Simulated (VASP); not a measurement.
A 71-atom supercell of GaN (wurtzite) holds O on the N site with a neighbouring Ga vacancy in charge state -1. Its atoms are relaxed with PBE for each of two spin states, and HSE06 energies are then computed at these fixed positions, with the total moment held at 1 and at 3 μB. Under HSE06, forces of up to 0.44 eV/Å remain. The numbers are results of HSE06 screened hybrid, VASP's PBE PAW potentials (set 64) (plane waves; VASP 6.6.1), not measurements. Run with PREC = Normal, LREAL = Auto, ISYM = 0, NELECT = 287.0, EDIFF = 1E-5, 400 eV cut-off, 1×1×1 Γ-centred mesh, Gaussian smearing of 0.050 eV, potentials Ga N O.

The cell is charged, with a uniform compensating background. The supercell is sampled at Γ alone, which is coarse: total energies, pressure and levels can be off, energies of defects by several tenths of an eV.

Question: Which spin state lies lower, and by how much?

Answer: The state with 1 μB lies lower, by 1.41 eV. With one hole in the defect's levels, 3 μB can only be reached by lifting an electron into the conduction band, where it spreads over the cell. The difference is thus mainly the cost of that promotion, not a splitting between two spin states of the defect's own levels, and it depends on the cell's size.

The cell is a supercell with a defect, built from GaN (wurtzite). The cell's shape comes from a PBE relaxation.
